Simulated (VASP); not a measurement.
The cell holds one HgTe (zinc blende) (110) slab, with vacuum along c, ions free to move until forces fall under 0.03 eV/Å, no reconstruction beyond this cell, dipole correction on. Ionisation potential and electron affinity count from the cell's own band edges, surface states included.

```
CELL_PARAMETERS angstrom
      6.65599     0.00000     0.00000
      0.00000     4.70649     0.00000
      0.00000     0.00000    24.86806
ATOMIC_POSITIONS crystal
  Hg 0.96052 0.00000 0.61426
  Hg 0.49569 0.50000 0.56711
  Hg 0.99569 0.00000 0.43289
  Hg 0.46052 0.50000 0.38574
  Te 0.27332 0.00000 0.53873
  Te 0.77047 0.50000 0.65279
  Te 0.27047 0.00000 0.34721
  Te 0.77332 0.50000 0.46127
```

The numbers are results of PBE GGA, VASP's PBE PAW potentials (set 64) (plane waves; VASP 6.6.1), not measurements. Numerical set-up: 400 eV cut-off, 3×4×1 Γ-centred mesh, Gaussian smearing of 0.050 eV, potentials Hg Te.

Slab and bulk use different k-meshes, so the surface energy is good to a few per cent at best. Unless said otherwise, spin-orbit coupling is left out, though it shifts the bands of the heavy elements here.

Problem. Predict its surface energy, ionisation potential, electron affinity, band gap (on the k-mesh).

Solution. 
The surface energy is 0.12 J/m² and the ionisation potential is 4.97 eV. The electron affinity is 4.33 eV. The band gap (on the k-mesh) is 0.63 eV.

The cell is a thin slab with vacuum, built from HgTe (zinc blende): (110) face.
